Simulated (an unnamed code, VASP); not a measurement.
# Si2H3C2 (armchair SiC ribbon N=4 H/H2 edges) in two plane-wave programs, part 2 of 2

Aim: how closely do two programs agree when they are given the same cell, functional and k mesh? Of the first pair: The structure shown is the start of the unnamed-code relaxation below; VASP solves that cell, so the two are compared at the walk's first step.

VASP 6.6.1 and the unnamed code.

So far: Set-up; the unnamed code: relaxation, PBE.

**3. VASP: single point, PBE, start cell, pair 1**

Level of this step: PBE, zero-moment start; plane waves and PAW (Si, C, H) (VASP).

The same cell, functional, mesh and smearing now go to VASP, with its own data sets.

Lines of VASP's logs that name or quote its potential files are left out.

Input file INCAR:

```
SYSTEM = Si2H3C2
PREC = Accurate
ENCUT = 520
EDIFF = 1E-06
NELM = 200
ISMEAR = -1
SIGMA = 0.05
LREAL = .FALSE.
ALGO = Normal
GGA = PE
NBANDS = 40
ISPIN = 2
MAGMOM = -0 -0 -0 -0 0 0 0 0 -0 -0 -0 0 0 0
LORBIT = 11
LWAVE = .FALSE.
LCHARG = .FALSE.
ISIF = 2
LASPH = .TRUE.
GGA_COMPAT = .FALSE.
KPAR = 4
```

Input file POSCAR:

```
Si2H3C2
1.0
   13.6340000000      0.0000000000      0.0000000000
    0.0000000000      9.3200000000      0.0000000000
    0.0000000000      0.0000000000      5.3700000000
Si C H
4 4 6
Direct
    0.3469089042      0.5000000000      0.0000000000
    0.5743088602      0.5000000000      0.0000000000
    0.4606089189      0.5000000000      0.5000000000
    0.6880088015      0.5000000000      0.5000000000
    0.3469089042      0.5000000000      0.3333333333
    0.5743088602      0.5000000000      0.3333333333
    0.4606089189      0.5000000000      0.8333333333
    0.6880088015      0.5000000000      0.8333333333
    0.7432708670      0.6244635193      0.4189944134
    0.7432708670      0.3755364807      0.4189944134
    0.2789430101      0.5000000000      0.4329608939
    0.2567111633      0.5000000000      0.8677839851
    0.7299317148      0.5944206009      0.8947858473
    0.7299317148      0.4055793991      0.8947858473
```

Input file KPOINTS:

```
Automatic mesh
0
Gamma
1 1 15
0 0 0
```

The projector-augmented-wave data sets are Si, C and H (PBE family, release 64).

Launch:

```
$ mpirun -np 4 vasp_std
```

Numbers of over 12 decimals in the logs are rounded to 6 here.

The log of the run:

```text
[banner, memory and clock lines left out]
running    4 mpi-ranks, on    1 nodes
 distrk:  each k-point on    1 cores,    4 groups
 distr:  one band on    1 cores,    1 groups

 POSCAR found type information on POSCAR SiC H
 POSCAR found :  3 types and      14 ions
 LDA part: xc-table for (Slater+PW92), standard interpolation
 POSCAR, INCAR and KPOINTS ok, starting setup
 FFT: planning ... GRIDC
 FFT: planning ... GRID_SOFT
 FFT: planning ... GRID
 WAVECAR not read
 entering main loop
       N       E                     dE             d eps       ncg     rms          rms(c)
DAV:   1     0.223328414716E+03    0.22333E+03   -0.11476E+04  1280   0.657E+02
DAV:   2    -0.394335446600E+02   -0.26276E+03   -0.24463E+03  1856   0.144E+02
DAV:   3    -0.873626005607E+02   -0.47929E+02   -0.47354E+02  1680   0.618E+01
DAV:   4    -0.899425311932E+02   -0.25799E+01   -0.25727E+01  1688   0.182E+01
DAV:   5    -0.900172985005E+02   -0.74767E-01   -0.74754E-01  1784   0.304E+00    0.207E+01
DAV:   6    -0.776925817572E+02    0.12325E+02   -0.32425E+01  1568   0.179E+01    0.949E+00
DAV:   7    -0.770212192976E+02    0.67136E+00   -0.46478E+00  1744   0.710E+00    0.462E+00
DAV:   8    -0.766371259348E+02    0.38409E+00   -0.53269E-01  1768   0.246E+00    0.165E+00
DAV:   9    -0.765164350835E+02    0.12069E+00   -0.15848E-01  1784   0.135E+00    0.440E-01
DAV:  10    -0.765053767228E+02    0.11058E-01   -0.17424E-02  1696   0.498E-01    0.295E-01
DAV:  11    -0.764993919933E+02    0.59847E-02   -0.86995E-03  1616   0.361E-01    0.140E-01
DAV:  12    -0.765017706830E+02   -0.23787E-02   -0.31638E-03  1504   0.202E-01    0.126E-01
DAV:  13    -0.765049508593E+02   -0.31802E-02   -0.67284E-04  1592   0.102E-01    0.917E-02
DAV:  14    -0.765103450409E+02   -0.53942E-02   -0.11999E-03  1504   0.118E-01    0.426E-02
[...]
DAV:  19    -0.765149387231E+02   -0.19322E-03   -0.60269E-06  1624   0.755E-03    0.420E-03
DAV:  20    -0.765152345110E+02   -0.29579E-03   -0.34685E-05  1552   0.135E-02    0.216E-03
DAV:  21    -0.765152706378E+02   -0.36127E-04   -0.21673E-06  1568   0.403E-03    0.152E-03
DAV:  22    -0.765152877109E+02   -0.17073E-04   -0.15758E-06  1488   0.341E-03    0.669E-04
DAV:  23    -0.765152924087E+02   -0.46978E-05   -0.26408E-07  1448   0.159E-03    0.397E-04
DAV:  24    -0.765152942820E+02   -0.18733E-05   -0.75852E-08  1392   0.849E-04    0.279E-04
DAV:  25    -0.765152955081E+02   -0.12261E-05   -0.64846E-08  1368   0.754E-04    0.193E-04
DAV:  26    -0.765152959363E+02   -0.42818E-06   -0.31044E-08  1328   0.516E-04
   1 F= -.76515296E+02 E0= -.76515296E+02  d E =-.779462E-10  mag=     0.0000
```

From OUTCAR (step 3):

```text
ion  position               nearest neighbor table
   1  0.347  0.500  0.000-  12 1.42   5 1.79   7 1.79   2 3.10   3 3.10   3 3.10
   2  0.574  0.500  0.000-   7 1.79   8 1.79   6 1.79   4 3.10   3 3.10   3 3.10   4 3.10   1 3.10

  LATTYP: Found a simple orthorhombic cell.
 ALAT       =     5.3700000000
 B/A-ratio  =     1.7355679702
 C/A-ratio  =     2.5389199255

 Subroutine GETGRP returns: Found  2 space group operations
 (whereof  2 operations were pure point group operations)

The static configuration has the point symmetry C_1h.

 Found      8 irreducible k-points:

   k-points           NKPTS =      8   k-points in BZ     NKDIM =      8   number of bands    NBANDS=     40

   dimension x,y,z NGX =   108 NGY =   70 NGZ =   40
   dimension x,y,z NGXF=   216 NGYF=  140 NGZF=   80

   ENCUT  =  520.0 eV  38.22 Ry    6.18 a.u.  25.35 17.33  9.98*2*pi/ulx,y,z

   NELECT =      38.0000    total number of electrons

 k-points in reciprocal lattice and weights: Automatic mesh
   0.00000000  0.00000000  0.00000000       0.067
   0.00000000  0.00000000  0.06666667       0.133
   0.00000000  0.00000000  0.13333333       0.133
   0.00000000  0.00000000  0.20000000       0.133
   0.00000000  0.00000000  0.26666667       0.133
   0.00000000  0.00000000  0.33333333       0.133
   0.00000000  0.00000000  0.40000000       0.133
   0.00000000  0.00000000  0.46666667       0.133

 average (electrostatic) potential at core
       1 -91.9039       2 -91.9990       3 -91.6583       4 -91.1519       5 -56.2154
       6 -56.0048       7 -56.3954       8 -56.8557       9 -38.7125      10 -38.7125
      11 -40.4931      12 -40.1236      13 -41.0581      14 -41.0581

 E-fermi :  -2.0002

 spin component 1
 k-point     1 :       0.0000    0.0000    0.0000
  band No.  band energies     occupation
    ...
     15      -5.8408      1.00000
     16      -5.0593      1.00000
     17      -4.9998      1.00000
     18      -3.8120      1.00000
     19      -3.1417      1.00000
     20      -0.8029      0.00000
     21       0.0130      0.00000
     22       0.2069      0.00000
     23       1.0388      0.00000
     24       1.0854      0.00000
    ...

 k-point     2 :       0.0000    0.0000    0.0667
  band No.  band energies     occupation
    ...
     15      -5.8297      1.00000
     16      -5.1021      1.00000
     17      -4.9930      1.00000
     18      -3.8018      1.00000
     19      -3.2121      1.00000
     20      -0.7319      0.00000
     21      -0.0282      0.00000
     22       0.2200      0.00000
     23       1.0498      0.00000
     24       1.1063      0.00000
    ...

 k-point     3 :       0.0000    0.0000    0.1333
  band No.  band energies     occupation
    ...
     15      -5.7925      1.00000
     16      -5.1972      1.00000
     17      -5.0119      1.00000
     18      -3.7733      1.00000
     19      -3.3970      1.00000
     20      -0.5511      0.00000
     21      -0.1320      0.00000
     22       0.2610      0.00000
     23       1.0792      0.00000
     24       1.1676      0.00000
    ...

 k-point     4 :       0.0000    0.0000    0.2000
  band No.  band energies     occupation
    ...
     15      -5.7228      1.00000
     16      -5.3325      1.00000
     17      -5.0794      1.00000
     18      -3.7435      1.00000
     19      -3.6348      1.00000
     20      -0.4047      0.00000
     21      -0.1754      0.00000
     22       0.3342      0.00000
     23       1.1093      0.00000
     24       1.2667      0.00000
    ...

 k-point     5 :       0.0000    0.0000    0.2667
  band No.  band energies     occupation
    ...
     15      -5.6184      1.00000
     16      -5.5099      1.00000
     17      -5.1958      1.00000
     18      -3.9429      1.00000
     19      -3.6614      1.00000
     20      -0.5175      0.00000
     21       0.0567      0.00000
     22       0.4459      0.00000
     23       1.1009      0.00000
     24       1.3992      0.00000
    ...

 k-point     6 :       0.0000    0.0000    0.3333
  band No.  band energies     occupation
    ...
     15      -5.7200      1.00000
     16      -5.4824      1.00000
     17      -5.3447      1.00000
     18      -4.2204      1.00000
     19      -3.6104      1.00000
     20      -0.6645      0.00000
     21       0.3399      0.00000
     22       0.5961      0.00000
     23       1.0433      0.00000
     24       1.5453      0.00000
    ...

  Total        5.7403670      1.7261492      3.8438377      0.0000000      0.0000000     -0.2620352
  in kB       13.4783508      4.0529889      9.0253103      0.0000000      0.0000000     -0.6152573
  external PRESSURE =       8.8522167 kB  Pullay stress =       0.0000000 kB

  energy-cutoff  :      520.00
  volume of cell :      682.36
      direct lattice vectors                 reciprocal lattice vectors
    13.634000000  0.000000000  0.000000000     0.073346047  0.000000000  0.000000000
     0.000000000  9.320000000  0.000000000     0.000000000  0.107296137  0.000000000
     0.000000000  0.000000000  5.370000000     0.000000000  0.000000000  0.186219739

 POSITION                                       TOTAL-FORCE (eV/Angst)
 -----------------------------------------------------------------------------------
      4.72976      4.66000      0.00000         1.697781      0.000000      1.912947
      7.83013      4.66000      0.00000        -1.846586      0.000000      1.625918
      6.27994      4.66000      2.68500        -0.117698      0.000000     -0.787987
      9.38031      4.66000      2.68500         0.275817      0.000000     -1.666397
      4.72976      4.66000      1.79000         0.727501      0.000000     -1.250619
      7.83013      4.66000      1.79000        -1.270073      0.000000     -0.741427
      6.27994      4.66000      4.47500        -0.032030      0.000000      0.139155
      9.38031      4.66000      4.47500         0.890598      0.000000      1.261592
     10.13376      5.82000      2.25000         0.672610      0.769642     -0.212473
     10.13376      3.50000      2.25000         0.672610     -0.769642     -0.212473
      3.80311      4.66000      2.32500        -0.705824      0.000000      0.319071
      3.50000      4.66000      4.66000        -1.153795      0.000000     -0.697180
      9.95189      5.54000      4.80500         0.094544      0.004417      0.154937
      9.95189      3.78000      4.80500         0.094544     -0.004417      0.154937
 -----------------------------------------------------------------------------------
    total drift:                                0.000081     -0.000000     -0.000379

  FREE ENERGIE OF THE ION-ELECTRON SYSTEM (eV)
  ---------------------------------------------------
  free  energy   TOTEN  =       -76.5152959363 eV

  energy  without entropy=      -76.5152959362  energy(sigma->0) =      -76.51529594

 total charge
# of ion       s       p       d       tot
------------------------------------------
    1        0.747   0.995   0.000   1.741
    2        0.745   0.986   0.000   1.731
    3        0.737   0.984   0.000   1.721
    4        0.732   1.086   0.000   1.818
    5        0.847   1.685   0.000   2.532
    6        0.848   1.688   0.000   2.536
    7        0.847   1.681   0.000   2.528
    8        0.847   1.832   0.000   2.679
    9        0.608   0.014   0.000   0.623
   10        0.608   0.014   0.000   0.623
   11        0.640   0.054   0.000   0.694
   12        0.601   0.017   0.000   0.618
   13        0.616   0.047   0.000   0.663
   14        0.616   0.047   0.000   0.663
--------------------------------------------------
tot         10.039  11.129   0.000  21.169

 magnetization (x)
# of ion       s       p       d       tot
------------------------------------------
    1       -0.000  -0.000   0.000  -0.000
    2       -0.000  -0.000   0.000  -0.000
    3       -0.000   0.000   0.000  -0.000
    4       -0.000   0.000   0.000   0.000
    5       -0.000  -0.000   0.000  -0.000
    6        0.000   0.000   0.000   0.000
    7        0.000  -0.000   0.000   0.000
    8        0.000   0.000   0.000   0.000
    9        0.000   0.000   0.000   0.000
   10        0.000   0.000   0.000   0.000
   11        0.000   0.000   0.000   0.000
   12       -0.000  -0.000   0.000  -0.000
   13       -0.000   0.000   0.000  -0.000
   14       -0.000   0.000   0.000  -0.000
--------------------------------------------------
tot         -0.000   0.000   0.000   0.000

[... 4 further parts left out ...]
```

**4. Side by side**

Known differences besides the potentials themselves: the cutoff is 420 eV in the unnamed code and 520 eV in VASP. Total energies have different zeros and are not compared.

Forces on 9 of the 14 atoms, those with the largest forces and the largest differences (eV/Å; atoms numbered as in POSCAR):

```
atom        unnamed x, y, z           VASP x, y, z
 Si1    1.711, 0.000, 1.927    1.698, 0.000, 1.913
 Si2   -1.849, 0.000, 1.633   -1.847, 0.000, 1.626
 Si4   0.261, 0.000, -1.662   0.276, 0.000, -1.666
  C5   0.712, 0.000, -1.249   0.728, 0.000, -1.251
  C6  -1.273, 0.000, -0.750  -1.270, 0.000, -0.741
  C8    0.925, 0.000, 1.283    0.891, 0.000, 1.262
 H12  -1.173, 0.000, -0.707  -1.154, 0.000, -0.697
 H13   0.081, -0.017, 0.147    0.095, 0.004, 0.155
 H14    0.081, 0.017, 0.147   0.095, -0.004, 0.155
```

The forces differ by 11 meV/Å r.m.s., which is 1.4 % of the r.m.s. force of 0.808 eV/Å (both taken over all components). Moments aren't recorded for both runs of this pair, so they may hold unlike magnetic states.

**5. The unnamed code: relaxation, PBE**

This run makes the geometry at which the two programs are then compared. The cell compared in this pair holds 686.82 Å³, against 682.36 Å³ for the pair before.

The structure compared here is the end of the unnamed-code relaxation.

This is the run of step 2 again, met here at its other cell.

**6. VASP: single point, PBE, cell relaxed in part, pair 2**

The same cell, functional, mesh and smearing now go to VASP, with its own data sets.

Edit INCAR of step 3 so:

```diff
@@ -2,3 +2,3 @@
 PREC = Accurate
-ENCUT = 520
+ENCUT = 600
 EDIFF = 1E-06
```

Input file POSCAR:

```
Si2H3C2
1.0
   13.6340000000      0.0000000000      0.0000000000
    0.0000000000      9.3200000000      0.0000000000
    0.0000000000      0.0000000000      5.4051372985
Si C H
4 4 6
Direct
    0.3474825169      0.5000000000      0.0073010018
    0.5686098628      0.5000000000      0.0059619513
    0.4584849538      0.5000000000      0.4976242750
    0.6924467796      0.5000000000      0.4867901082
    0.3460959098      0.5000000000      0.3303262845
    0.5715624902      0.5000000000      0.3325357630
    0.4577961252      0.5000000000      0.8313139147
    0.6882000753      0.5000000000      0.8383942625
    0.7518826221      0.6283123548      0.4106555809
    0.7518826221      0.3716876452      0.4106555809
    0.2758449610      0.5000000000      0.4270165499
    0.2522764979      0.5000000000      0.8715253060
    0.7295824412      0.5938385702      0.9057690761
    0.7295824412      0.4061614298      0.9057690761
```

KPOINTS is that of step 3.

Launch:

```
$ mpirun -np 4 vasp_std
```

The log of the run:

```text
[... set-up lines as in an earlier step ...]
 entering main loop
       N       E                     dE             d eps       ncg     rms          rms(c)
DAV:   1     0.233571583455E+03    0.23357E+03   -0.12331E+04  1280   0.734E+02
DAV:   2    -0.364932016237E+02   -0.27006E+03   -0.25195E+03  1904   0.146E+02
DAV:   3    -0.869735419589E+02   -0.50480E+02   -0.49869E+02  1704   0.631E+01
DAV:   4    -0.897611108126E+02   -0.27876E+01   -0.27779E+01  1672   0.186E+01
[...]
DAV:  24    -0.769478889058E+02   -0.15010E-05   -0.53621E-08  1456   0.704E-04    0.213E-04
DAV:  25    -0.769478899393E+02   -0.10335E-05   -0.53787E-08  1392   0.654E-04    0.156E-04
DAV:  26    -0.769478901822E+02   -0.24284E-06   -0.18904E-08  1344   0.387E-04
   1 F= -.76947890E+02 E0= -.76947890E+02  d E =-.370504E-10  mag=     0.0000
```

Parts of OUTCAR (step 6):

```text
  Total       -0.1717977     -0.0597625     -0.1032305      0.0000000      0.0000000     -0.0061903
  in kB       -0.4007579     -0.1394097     -0.2408090      0.0000000      0.0000000     -0.0144403
  external PRESSURE =      -0.2603255 kB  Pullay stress =       0.0000000 kB

 POSITION                                       TOTAL-FORCE (eV/Angst)
 -----------------------------------------------------------------------------------
      4.73758      4.66000      0.03946        -0.009299      0.000000     -0.011163
      7.75243      4.66000      0.03223        -0.000356      0.000000     -0.004756
      6.25098      4.66000      2.68973        -0.001137      0.000000      0.001877
      9.44082      4.66000      2.63117         0.011597      0.000000     -0.007616
      4.71867      4.66000      1.78546         0.015715      0.000000      0.001592
      7.79268      4.66000      1.79740         0.001020      0.000000      0.006217
      6.24159      4.66000      4.49337         0.000907      0.000000     -0.008167
      9.38292      4.66000      4.53164        -0.025404      0.000000     -0.012949
     10.25117      5.85587      2.21965        -0.008007     -0.010868      0.004161
     10.25117      3.46413      2.21965        -0.008007      0.010868      0.004161
      3.76087      4.66000      2.30808        -0.014614      0.000000      0.006221
      3.43954      4.66000      4.71071         0.016752      0.000000      0.008157
      9.94713      5.53458      4.89581         0.010417      0.017510      0.006133
      9.94713      3.78542      4.89581         0.010417     -0.017510      0.006133
 -----------------------------------------------------------------------------------
    total drift:                               -0.000057     -0.000000      0.000139

  FREE ENERGIE OF THE ION-ELECTRON SYSTEM (eV)
  ---------------------------------------------------
  free  energy   TOTEN  =       -76.9478901822 eV

  energy  without entropy=      -76.9478901821  energy(sigma->0) =      -76.94789018

 magnetization (x)
# of ion       s       p       d       tot
------------------------------------------
    1       -0.000  -0.000   0.000  -0.000
    2       -0.000  -0.000   0.000  -0.000
    3        0.000   0.000   0.000   0.000
    4       -0.000  -0.000   0.000  -0.000
    5       -0.000   0.000   0.000   0.000
    6       -0.000  -0.000   0.000  -0.000
    7       -0.000  -0.000   0.000  -0.000
    8       -0.000  -0.000   0.000  -0.000
    9       -0.000  -0.000   0.000  -0.000
   10       -0.000  -0.000   0.000  -0.000
   11       -0.000   0.000   0.000  -0.000
   12       -0.000  -0.000   0.000  -0.000
   13        0.000   0.000   0.000   0.000
   14        0.000   0.000   0.000   0.000
--------------------------------------------------
tot         -0.000  -0.000   0.000  -0.000

[... 1 part as in an earlier step ...]

[... 2 further parts left out ...]
[key lines of the parts left out:]
E-fermi :  -2.1766
```

**7. Side by side**

What differs besides the data sets and the points named for the pairs above, as far as they apply: the cutoff is 420 eV in the unnamed code and 600 eV in VASP; the unnamed code's pressure holds a Pulay correction, VASP's none. Total energies have different zeros and are not compared.

Compared:

```
      quantity  unnamed  VASP  difference
pressure (GPa)    0.01  -0.03       +0.03
```

The largest component of a force difference here is 23 meV/Å.

**8. Outcome**

```
r.m.s. force difference (single point, PBE, start cell, pair 1)           : 1.4 % of the r.m.s. force
difference in pressure (single point, PBE, cell relaxed in part, pair 2)  : 0.031 GPa
r.m.s. force difference (single point, PBE, cell relaxed in part, pair 2) : 8.9 meV/Å
```

**Reading.** The r.m.s. force difference is 8.9 meV/Å (single point, PBE, cell relaxed in part, pair 2), within the 12 meV/Å picked in this series as the mark of a large difference. How closely two codes agree says nothing of how well the functional describes the real material.

[Lines on the potential files, build, host, timing and source positions are cut from VASP's logs without a mark.]

[Logs are printed without paths, hosts, clocks, repeated set-up lines and the standing remarks that a program may print on its own settings, such as how far it seeks lower states.]

[Hosts, paths, dates, database ids (printed as entryN), source tags and the programs' standing remarks are cut or masked in the printed files.]

[VASP runs that did not converge can be left out without a line of their own.]
